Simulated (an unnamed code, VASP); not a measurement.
# EuMo: VASP beside the unnamed code

INCAR

```
PREC = Accurate
ENCUT = 520
EDIFF = 1E-6
ISMEAR = -1
SIGMA = 0.05
LREAL = F
LASPH = T
NELM = 150
ALGO = Normal
ISIF = 2
LWAVE = F
LCHARG = F
ISPIN = 2
MAGMOM = 8.5 2.5
LORBIT = 11
LMAXMIX = 6
METAGGA = R2SCAN
LMIXTAU = T
NBANDS = 26
```

Contents of KPOINTS:

```
regular mesh
0
Gamma
  6 6 6
```

The input POSCAR:

```
EuMo
1.0
    3.5314500000      0.0000000000      0.0000000000
    0.0000000000      3.5314500000      0.0000000000
    0.0000000000      0.0000000000      3.5314500000
Eu Mo
1 1
Direct
    0.5000000000      0.5000000000      0.5000000000
    0.0000000000      0.0000000000      0.0000000000
```

The input input.yaml:

```yaml
crystal:
  lattice:
    - [3.53145, 0.0, 0.0]
    - [0.0, 3.53145, 0.0]
    - [0.0, 0.0, 3.53145]
  atoms:
    - { symbol: Eu, position: [0.5, 0.5, 0.5], spin: 8.5 }
    - { symbol: Mo, position: [0.0, 0.0, 0.0], spin: 2.5 }
hamiltonian:
  xc: r2scan
  pseudopotentials: { kind: paw }
magnetization:
  spin_polarized: true
kpoints:
  mp_grid: { grid: [6, 6, 6] }
scf:
  occupations: { method: fermi_dirac, width: 0.05 }
output:
  forces: true
  stress: true
  eigenvalues: true
```

The cell was built by a generator and needn't be a form met in nature.

Alike in both runs: task single point; functional r2SCAN; k mesh 6 × 6 × 6; occupations fermi-dirac, width 0.05 eV; collinear spin, ferromagnetic start.

```csv
,VASP,unnamed code
version,VASP 6.6.1,unnamed code
potentials or method,"VASP PAW PBE potentials, release 64 (Eu, Mo_sv)",unnamed-code PAW
plane-wave cutoff (eV),520,500
valence electrons in the cell,31,31
```

|  | VASP | unnamed code | unnamed code less VASP |
| --- | --- | --- | --- |
| gap on the k mesh at the Fermi level (eV) | none | none | - |
| pressure (GPa) | 5.1 | 6.0 | +0.86 |
| net moment per atom (μB) | 4.47 | 2.05 | -2.418 |
| size of the moment on the site where the two differ most (μB) | 1.70 | 2.24 | +0.544 |

The net moments differ so much that the two runs ended in different magnetic states, which moves the other rows too. Site moments also hang on the region over which each program counts them. A gap of «none» marks a metal or a gap that the smearing closes.

Caveats: spin-orbit coupling is left out, which moves the levels of the heavy elements; without U or exact exchange the f levels are misplaced, which can close gaps and shift moments and volumes; the PAW data sets were made with another functional, which shifts forces and pressure a little (VASP); the magnetic or orbital state may not be the lowest (unnamed code); the PAW data sets come from PBE, with cores solved anew for the run's functional, which leaves a small shift of forces and pressure (unnamed code); the starting moments weren't kept (unnamed code). The state reached can hang on the start; a lower one may exist.

Time and hardware:

|  | VASP | unnamed code |
| --- | --- | --- |
| wall time | not given | 11 s |
| run on | 1 core | 2 threads |
| processor | Intel Xeon Platinum 8259CL (Skylake/Cascade Lake) | Arm Neoverse V2 |
| launch command | `mpirun -np 1 vasp_std > vasp.out` | `dft run input.yaml --threads 2 --pin off --max-ram 5632MiB --backend cpu --events-out ev --progress --plain --runs-dir out` |

Each time is that of a single run on a shared host, so it is rough. A run may also have computed things that aren't shown. The unnamed code was a development build.
